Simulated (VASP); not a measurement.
# SiBrF₃: constrained RPA: how the levels kept from screening move one pair's Coulomb integrals

SiBrF₃, molecule in box, 5 atoms in the cell. PBE, constrained RPA for the effective Coulomb interaction; PAW potentials F_GW, Si_GW, Br_GW (PBE set).

Room added around the molecule (Å): 8; Target states: HOMO-1 to LUMO; Empty bands asked for: 371; Cutoff of the response function (eV): 80.

## Input

INCAR.step1:
```
SYSTEM = SiBrF3
ENCUT = 490
PREC = Accurate
ISMEAR = -1
SIGMA = 0.02
LASPH = .TRUE.
EDIFF = 1E-7
GGA = PE
ALGO = Normal
NELM = 150
LWAVE = .TRUE.
LCHARG = .FALSE.
```

INCAR.step2, as INCAR.step1 but for:
```
- NELM = 150
+ NELM = 40
+ NELMIN = 12
+ NBANDS = 387
+ LOPTICS = .TRUE.
```

INCAR.step3:
```
SYSTEM = SiBrF3
ENCUT = 490
PREC = Accurate
ISMEAR = -1
SIGMA = 0.02
LASPH = .TRUE.
GGA = PE
ALGO = CRPA
NBANDS = 388
ENCUTGW = 80
PRECFOCK = Fast
LOCALIZED_BASIS = BLOCH
LWAVE = .FALSE.
LCHARG = .FALSE.
NTARGET_STATES = 15 16 17
```

INCAR.step4, as INCAR.step3 but for:
```
+ NCRPA_BANDS = 15 16 17
```

INCAR.step5 to INCAR.step6 change the same tag again: NCRPA_BANDS = 15 16 17 18, 14 15 16 17 18 19.

KPOINTS:
```
k-points
0
Gamma
  1 1 1
```

POSCAR:
```
SiBrF3
1.0
   10.7100000000      0.0000000000      0.0000000000
    0.0000000000     10.9500000000      0.0000000000
    0.0000000000      0.0000000000     10.5200000000
F Si Br
3 1 1
Direct
    0.4773202700      0.5073379000      0.6195912500
    0.4411858200      0.3653744300      0.4319962000
    0.6266946800      0.5101598100      0.4318536100
    0.4862931900      0.4962054800      0.4713212900
    0.3733053200      0.6346255700      0.3804087500
```

Commands (each step's output is kept before the next begins):
```
cat potpaw_PBE.64/F_GW/POTCAR potpaw_PBE.64/Si_GW/POTCAR potpaw_PBE.64/Br_GW/POTCAR > POTCAR
cp INCAR.step1 INCAR
mpirun -np 4 vasp_std > vasp.out
cp INCAR.step2 INCAR
mpirun -np 4 vasp_std > vasp.out
cp INCAR.step3 INCAR
mpirun -np 4 vasp_std > vasp.out
rm WFULL*.tmp
cp INCAR.step4 INCAR
mpirun -np 4 vasp_std > vasp.out
rm WFULL*.tmp
cp INCAR.step5 INCAR
mpirun -np 4 vasp_std > vasp.out
rm WFULL*.tmp
cp INCAR.step6 INCAR
mpirun -np 4 vasp_std > vasp.out
```

## Result

- Smallest screened Coulomb mean in the table (eV): 6.87
- Largest (eV): 7.00

The same integrals with different levels kept from screening:

| Transitions left out of the screening | Number of target states | Screened Coulomb mean (eV) | Screened exchange between states (eV) | Bare exchange between states (eV) |
|---|---|---|---|---|
| nothing | 3 | 6.87 | 0.26 | 0.34 |
| HOMO-1 to LUMO (bands 15 to 17) | 3 | 6.87 | 0.27 | 0.34 |
| HOMO-1 to LUMO+1 (bands 15 to 18) | 3 | 6.87 | 0.27 | 0.34 |
| HOMO-2 to LUMO+2 (bands 14 to 19) | 3 | 7.00 | 0.27 | 0.34 |

Target levels:

| Band | Energy (eV) | Occupation |
|---|---|---|
| 15 | -7.69 | 1.00 |
| 16 | -7.69 | 1.00 |
| 17 | -1.05 | 0.00 |

VASP 6.6.1 took 153 s on 4 cores (Intel Xeon 6975P-C (Granite Rapids)), a shared host.
